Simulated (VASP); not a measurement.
All values below come from RPBE GGA, VASP's PBE PAW potentials (set 64) (plane waves; VASP).

VASP input:

POSCAR:
```
Yb
1
    0.0000000000     2.7400000000     2.7400000000
    2.7400000000     0.0000000000     2.7400000000
    2.7400000000     2.7400000000     0.0000000000
Yb
1
Direct
  0.0000000000   0.0000000000   0.0000000000
```

**KPOINTS**
```
Automatic mesh
0
Gamma
10 10 10
0 0 0
```

INCAR:
```
SYSTEM = Yb
PREC = Accurate
ENCUT = 520
EDIFF = 1E-6
NELM = 100
ALGO = Normal
LREAL = .FALSE.
LASPH = .TRUE.
ISMEAR = 1
SIGMA = 0.1
GGA = RP
LMAXMIX = 6
LWAVE = .FALSE.
LCHARG = .FALSE.
IBRION = 2
ISIF = 3
NSW = 60
EDIFFG = -0.01
```

POTCAR, in this order: Yb_2 (PBE.64 set). Program: vasp_std.

The 4f electrons are frozen in the core of the potential, which treats Yb as divalent with a filled, non-magnetic 4f shell, so the 4f bands are missing. Energy and stress use the plane-wave basis of the starting cell.

Task: Estimate the energy per atom (σ→0), volume per atom, band gap (on the k-mesh).

Result: 
```json
{
  "energy per atom (σ→0)": "-1223 meV/atom",
  "band gap (on the k-mesh)": "none (metal, semimetal or under 0.01 eV)",
  "volume_per_atom": "43.44 Å³/atom"
}
```

**OSZICAR**
```
...
DAV:   1    -0.124465024100E+01   -0.22493E-01   -0.39768E-01   752   0.533E+00    0.635E-01
DAV:   2    -0.123032531581E+01    0.14325E-01   -0.11889E-02   752   0.989E-01    0.369E-01
DAV:   3    -0.122340896295E+01    0.69164E-02   -0.16553E-02   864   0.104E+00    0.135E-01
DAV:   4    -0.122343414846E+01   -0.25186E-04   -0.15614E-04   760   0.138E-01    0.143E-01
DAV:   5    -0.122334359406E+01    0.90554E-04   -0.18929E-04   928   0.974E-02    0.173E-02
DAV:   6    -0.122334621638E+01   -0.26223E-05   -0.13636E-06   800   0.108E-02    0.178E-02
DAV:   7    -0.122334636264E+01   -0.14626E-06   -0.25527E-06   832   0.167E-02
   3 F= -.12233464E+01 E0= -.12228919E+01  d E =-.475731E-02
```

The compound is Yb in the fcc structure. This run relaxes it. Symmetry was kept, so distortions that lower it aren't found.
